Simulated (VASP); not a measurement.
Calculation: PBEsol GGA, VASP's PBE PAW potentials (set 64) (plane waves; VASP).

VASP input:

**INCAR**
```
ALGO = Normal
EDIFF = 1E-6
EDIFFG = -0.01
ENCUT = 300
GGA = PS
IBRION = 2
ISIF = 3
ISMEAR = 0
ISPIN = 2
LASPH = .True.
LCHARG = .False.
LMAXMIX = 4
LORBIT = 11
LREAL = .False.
LWAVE = .False.
MAGMOM = 0.0 0.0 2.0 2.0 0.0
NELM = 100
NSW = 50
PREC = Accurate
SIGMA = 0.2
SYSTEM = Y(NiP)2
```

**POSCAR**
```
Y(NiP)2
1
   -1.9295000000     1.9295000000     4.6660000000
    1.9295000000    -1.9295000000     4.6660000000
    1.9295000000     1.9295000000    -4.6660000000
P Ni Y
2 2 1
Direct
  0.3750000000   0.3750000000   0.0000000000
  0.6250000000   0.6250000000   0.0000000000
  0.7500000000   0.2500000000   0.5000000000
  0.2500000000   0.7500000000   0.5000000000
  0.0000000000   0.0000000000   0.0000000000
```

### KPOINTS
```
Automatic mesh
0
Gamma
6 6 6
0 0 0
```

POTCAR, in this order: P Ni Y_sv (PBE.64 set). Program: vasp_std.

The resulting files:

File OUTCAR:
```
 ion  position               nearest neighbor table
   1  0.375  0.375  0.000-   3 2.25   4 2.25   4 2.25   3 2.25   2 2.33   5 2.97   5 2.97   5 2.97
                             5 2.97   5 3.50
   2  0.625  0.625  0.000-   4 2.25   3 2.25   3 2.25   4 2.25   1 2.33   5 2.97   5 2.97   5 2.97
                             5 2.97   5 3.50
   3  0.750  0.250  0.500-   1 2.25   2 2.25   1 2.25   2 2.25   4 2.73   4 2.73   4 2.73   4 2.73
                             5 3.03   5 3.03   5 3.03   5 3.03
   4  0.250  0.750  0.500-   1 2.25   2 2.25   1 2.25   2 2.25   3 2.73   3 2.73   3 2.73   3 2.73
                             5 3.03   5 3.03   5 3.03   5 3.03
   5  0.000  0.000  0.000-   2 2.97   2 2.97   2 2.97   1 2.97   2 2.97   1 2.97   1 2.97   1 2.97
                             4 3.03   3 3.03   4 3.03   3 3.03   3 3.03   3 3.03   4 3.03   4 3.03
  LATTYP: Found a body centered tetragonal cell.
 ALAT       =     3.8590000000
 C/A-ratio  =     2.4182430682
 Subroutine PRICEL returns:
 Original cell was already a primitive cell.
 Subroutine GETGRP returns: Found 16 space group operations
The static configuration has the point symmetry D_4h.
The dynamic configuration has the point symmetry D_4h.
The overall configuration has the point symmetry D_4h.
 Subroutine INISYM returns: Found 16 space group operations
 Subroutine IBZKPT returns following result:
 Found     30 irreducible k-points:

 Following reciprocal coordinates:
            Coordinates               Weight
  0.000000  0.000000  0.000000      1.000000
  0.166667 -0.000000  0.000000      8.000000
  0.333333  0.000000 -0.000000      8.000000
  0.500000  0.000000  0.000000      4.000000
  0.166667  0.166667  0.000000      8.000000
  0.333333  0.166667 -0.000000     16.000000
  0.500000  0.166667  0.000000     16.000000
 -0.333333  0.166667  0.000000     16.000000
 -0.166667  0.166667  0.000000      4.000000
  0.333333  0.333333 -0.000000      8.000000
  0.500000  0.333333 -0.000000     16.000000
 -0.333333  0.333333  0.000000      4.000000
  0.500000  0.500000  0.000000      2.000000
  0.166667  0.166667  0.166667      8.000000
...
```

OSZICAR:
```
...
DAV:   6    -0.362734076992E+02   -0.77075E-06   -0.32904E-06  3466   0.105E-02
   7 F= -.36273408E+02 E0= -.36259188E+02  d E =-.109742E-02  mag=    -0.0000
       N       E                     dE             d eps       ncg     rms          rms(c)
DAV:   1    -0.362734450966E+02   -0.38168E-04   -0.43740E-03  3472   0.361E-01    0.760E-02
DAV:   2    -0.362735024970E+02   -0.57400E-04   -0.75184E-04  4470   0.322E-01    0.567E-02
DAV:   3    -0.362734606722E+02    0.41825E-04   -0.28806E-04  4298   0.238E-01    0.264E-02
DAV:   4    -0.362734583367E+02    0.23355E-05   -0.17687E-05  4664   0.411E-02    0.155E-02
DAV:   5    -0.362734581802E+02    0.15651E-06   -0.14458E-06  2342   0.115E-02
   8 F= -.36273458E+02 E0= -.36259198E+02  d E =-.114790E-02  mag=    -0.0000
       N       E                     dE             d eps       ncg     rms          rms(c)
DAV:   1    -0.362746365695E+02   -0.11782E-02   -0.20672E-02  3724   0.152E+00    0.343E-01
DAV:   2    -0.362758020962E+02   -0.11655E-02   -0.22616E-02  4196   0.210E+00    0.397E-01
DAV:   3    -0.362736147669E+02    0.21873E-02   -0.10551E-02  4192   0.148E+00    0.874E-02
DAV:   4    -0.362735452876E+02    0.69479E-04   -0.65031E-04  4282   0.162E-01    0.597E-02
DAV:   5    -0.362735413534E+02    0.39342E-05   -0.43805E-05  4606   0.578E-02    0.499E-02
DAV:   6    -0.362735419342E+02   -0.58081E-06   -0.73986E-06  4428   0.163E-02
   9 F= -.36273542E+02 E0= -.36259276E+02  d E =-.837540E-04  mag=     0.0000
       N       E                     dE             d eps       ncg     rms          rms(c)
DAV:   1    -0.362825713725E+02   -0.90300E-02   -0.18562E-01  3720   0.455E+00    0.103E+00
DAV:   2    -0.362931321477E+02   -0.10561E-01   -0.20474E-01  4162   0.633E+00    0.119E+00
DAV:   3    -0.362733008384E+02    0.19831E-01   -0.94820E-02  4160   0.448E+00    0.260E-01
DAV:   4    -0.362727093769E+02    0.59146E-03   -0.59987E-03  4260   0.468E-01    0.185E-01
DAV:   5    -0.362726583156E+02    0.51061E-04   -0.42100E-04  4722   0.196E-01    0.150E-01
DAV:   6    -0.362726618691E+02   -0.35535E-05   -0.66196E-05  4460   0.510E-02    0.706E-02
DAV:   7    -0.362726456931E+02    0.16176E-04   -0.67072E-05  4962   0.103E-01    0.133E-02
DAV:   8    -0.362726479902E+02   -0.22971E-05   -0.16644E-05  4868   0.289E-02    0.180E-02
DAV:   9    -0.362726473587E+02    0.63154E-06   -0.81188E-07  2062   0.673E-03
  10 F= -.36272647E+02 E0= -.36258399E+02  d E =0.810821E-03  mag=     0.0000
       N       E                     dE             d eps       ncg     rms          rms(c)
DAV:   1    -0.362798721913E+02   -0.72242E-02   -0.11976E-01  3720   0.368E+00    0.823E-01
DAV:   2    -0.362865116785E+02   -0.66395E-02   -0.13052E-01  4158   0.506E+00    0.955E-01
DAV:   3    -0.362739812182E+02    0.12530E-01   -0.61538E-02  4182   0.351E+00    0.216E-01
DAV:   4    -0.362735329801E+02    0.44824E-03   -0.36768E-03  4264   0.419E-01    0.137E-01
DAV:   5    -0.362735154031E+02    0.17577E-04   -0.23388E-04  4548   0.119E-01    0.118E-01
DAV:   6    -0.362735083217E+02    0.70814E-05   -0.47497E-05  4844   0.401E-02    0.440E-02
DAV:   7    -0.362735005657E+02    0.77560E-05   -0.23898E-05  4926   0.533E-02    0.117E-02
DAV:   8    -0.362735002815E+02    0.28426E-06   -0.74809E-06  4678   0.233E-02
  11 F= -.36273500E+02 E0= -.36259241E+02  d E =-.421013E-04  mag=    -0.0000
       N       E                     dE             d eps       ncg     rms          rms(c)
DAV:   1    -0.362735951660E+02   -0.94600E-04   -0.12957E-03  3790   0.384E-01    0.849E-02
DAV:   2    -0.362736641039E+02   -0.68938E-04   -0.13865E-03  4160   0.521E-01    0.984E-02
DAV:   3    -0.362735312617E+02    0.13284E-03   -0.64851E-04  4162   0.364E-01    0.225E-02
DAV:   4    -0.362735264628E+02    0.47989E-05   -0.41373E-05  4308   0.424E-02    0.146E-02
DAV:   5    -0.362735261144E+02    0.34842E-06   -0.25067E-06  3642   0.136E-02
  12 F= -.36273526E+02 E0= -.36259271E+02  d E =-.679342E-04  mag=    -0.0000
       N       E                     dE             d eps       ncg     rms          rms(c)
DAV:   1    -0.362735720466E+02   -0.45584E-04   -0.62501E-04  3718   0.265E-01    0.621E-02
DAV:   2    -0.362736132399E+02   -0.41193E-04   -0.77062E-04  4210   0.388E-01    0.736E-02
DAV:   3    -0.362735388635E+02    0.74376E-04   -0.36178E-04  4224   0.271E-01    0.149E-02
DAV:   4    -0.362735367599E+02    0.21036E-05   -0.18962E-05  4228   0.278E-02    0.101E-02
DAV:   5    -0.362735364991E+02    0.26077E-06   -0.10329E-06  2408   0.104E-02
  13 F= -.36273536E+02 E0= -.36259280E+02  d E =-.783190E-04  mag=    -0.0000
       N       E                     dE             d eps       ncg     rms          rms(c)
DAV:   1    -0.362735486536E+02   -0.11894E-04   -0.15739E-04  3678   0.134E-01    0.316E-02
DAV:   2    -0.362735591892E+02   -0.10536E-04   -0.19841E-04  4234   0.197E-01    0.373E-02
DAV:   3    -0.362735401264E+02    0.19063E-04   -0.93231E-05  4164   0.138E-01    0.741E-03
DAV:   4    -0.362735395990E+02    0.52744E-06   -0.47374E-06  3532   0.138E-02
  14 F= -.36273540E+02 E0= -.36259283E+02  d E =-.814188E-04  mag=    -0.0000
       N       E                     dE             d eps       ncg     rms          rms(c)
DAV:   1    -0.362735430010E+02   -0.28746E-05   -0.36493E-05  3696   0.623E-02    0.169E-02
DAV:   2    -0.362735456413E+02   -0.26403E-05   -0.51114E-05  4034   0.100E-01    0.189E-02
DAV:   3    -0.362735407385E+02    0.49027E-05   -0.25180E-05  3790   0.718E-02    0.415E-03
DAV:   4    -0.362735405109E+02    0.22766E-06   -0.10596E-06  1888   0.786E-03
  15 F= -.36273541E+02 E0= -.36259283E+02  d E =-.823307E-04  mag=    -0.0000
       N       E                     dE             d eps       ncg     rms          rms(c)
DAV:   1    -0.362735415396E+02   -0.80112E-06   -0.99046E-06  3508   0.341E-02    0.861E-03
DAV:   2    -0.362735422090E+02   -0.66933E-06   -0.13590E-05  3512   0.519E-02    0.972E-03
DAV:   3    -0.362735409273E+02    0.12816E-05   -0.66252E-06  3254   0.373E-02    0.199E-03
DAV:   4    -0.362735408586E+02    0.68791E-07   -0.26762E-07  1702   0.383E-03
  16 F= -.36273541E+02 E0= -.36259283E+02  d E =-.826784E-04  mag=     0.0000
       N       E                     dE             d eps       ncg     rms          rms(c)
DAV:   1    -0.362740891554E+02   -0.54823E-03   -0.15074E-02  3458   0.105E+00    0.211E-01
DAV:   2    -0.362743991740E+02   -0.31002E-03   -0.80478E-03  4292   0.125E+00    0.244E-01
DAV:   3    -0.362736387484E+02    0.76043E-03   -0.38347E-03  4074   0.880E-01    0.648E-02
DAV:   4    -0.362735736089E+02    0.65139E-04   -0.25730E-04  4194   0.138E-01    0.308E-02
DAV:   5    -0.362735723302E+02    0.12788E-05   -0.21779E-05  4706   0.372E-02    0.235E-02
DAV:   6    -0.362735716737E+02    0.65647E-06   -0.24056E-06  2974   0.121E-02
  17 F= -.36273572E+02 E0= -.36259286E+02  d E =-.308151E-04  mag=     0.0000
       N       E                     dE             d eps       ncg     rms          rms(c)
DAV:   1    -0.362735705682E+02    0.17620E-05   -0.66024E-06  3432   0.175E-02    0.426E-03
DAV:   2    -0.362735705692E+02   -0.10823E-08   -0.18038E-06  2086   0.191E-02
  18 F= -.36273571E+02 E0= -.36259280E+02  d E =-.297107E-04  mag=     0.0000
       N       E                     dE             d eps       ncg     rms          rms(c)
DAV:   1    -0.362743371441E+02   -0.76658E-03   -0.10937E-02  3472   0.126E+00    0.297E-01
DAV:   2    -0.362754982534E+02   -0.11611E-02   -0.20052E-02  4160   0.198E+00    0.375E-01
DAV:   3    -0.362735458086E+02    0.19524E-02   -0.91619E-03  4080   0.137E+00    0.619E-02
DAV:   4    -0.362735240669E+02    0.21742E-04   -0.45335E-04  3952   0.119E-01    0.506E-02
DAV:   5    -0.362735214420E+02    0.26249E-05   -0.31726E-05  4782   0.524E-02    0.407E-02
DAV:   6    -0.362735224183E+02   -0.97631E-06   -0.43152E-06  3964   0.122E-02
  19 F= -.36273522E+02 E0= -.36259252E+02  d E =0.481509E-04  mag=    -0.0000
```

File OUTCAR:
```
------------------------ aborting loop because EDIFF is reached ----------------------------------------
  FORCE on cell =-STRESS in cart. coord.  units (eV):
  Direction    XX          YY          ZZ          XY          YZ          ZX
  --------------------------------------------------------------------------------------
  Total       -0.0103753     -0.0103753     -0.0373599      0.0000000      0.0000000      0.0000000
  in kB       -0.2442469     -0.2442469     -0.8794983      0.0000000      0.0000000      0.0000000
  external PRESSURE =      -0.4559973 kB  Pullay stress =       0.0000000 kB
  volume of cell :       68.06
      direct lattice vectors                 reciprocal lattice vectors
    -1.914684728  1.914684728  4.641162477     0.000000000  0.261139598  0.107731630
     1.914684728 -1.914684728  4.641162477     0.261139598  0.000000000  0.107731630
     1.914684728  1.914684728 -4.641162477     0.261139598  0.261139598  0.000000000
  FREE ENERGIE OF THE ION-ELECTRON SYSTEM (eV)
  ---------------------------------------------------
  free  energy   TOTEN  =       -36.2735224183 eV

  energy  without entropy=      -36.2449812851  energy(sigma->0) =      -36.25925185

 total charge

# of ion       s       p       d       f       tot
--------------------------------------------------
    1        0.992   1.478   0.000   0.000   2.470
    2        0.992   1.478   0.000   0.000   2.470
    3        0.474   0.632   8.511   0.000   9.617
    4        0.474   0.632   8.511   0.000   9.617
    5        2.164   6.391   1.172   0.065   9.792
--------------------------------------------------
tot          5.096  10.610  18.194   0.065  33.964

 magnetization (x)

# of ion       s       p       d       f       tot
--------------------------------------------------
    1       -0.000  -0.000   0.000   0.000  -0.000
    2       -0.000  -0.000   0.000   0.000  -0.000
    3       -0.000  -0.000   0.000   0.000   0.000
    4       -0.000  -0.000   0.000   0.000   0.000
    5       -0.000   0.000   0.000   0.000   0.000
--------------------------------------------------
tot         -0.000  -0.000   0.000   0.000   0.000

 reached required accuracy - stopping structural energy minimisation
```
(Selected blocks of OUTCAR.)

CONTCAR:
```
Y(NiP)2
   1.00000000000000
    -1.9146847282035038    1.9146847282035038    4.6411624765099457
     1.9146847282035038   -1.9146847282035038    4.6411624765099457
     1.9146847282035038    1.9146847282035038   -4.6411624765099457
  P               Ni              Y
     2     2     1
Direct
     0.3762125319575763    0.3762125319575763    0.0000000000000000
     0.6237874680424236    0.6237874680424236    0.0000000000000000
     0.7500000000000000    0.2500000000000000    0.5000000000000000
     0.2500000000000000    0.7500000000000000    0.5000000000000000
     0.0000000000000000    0.0000000000000000    0.0000000000000000
```

At this cut-off the stress carries a Pulay error, which pulls relaxed volumes low. Energy and stress use the plane-wave basis of the starting cell.

The structure comes from a measured Ni2YP2 entry of the Crystallography Open Database, whose conditions weren't checked. This run relaxes it. Symmetry was kept, so distortions that lower it aren't found. The k-mesh is coarse (spacing up to 0.39 per Å, 2π included), so the numbers may not be converged in it. The run is one of a series of settings (EDIFFG = -0.01, IBRION = 2, ISIF = 3, NSW = 50 against the base run), some of them coarse on purpose.
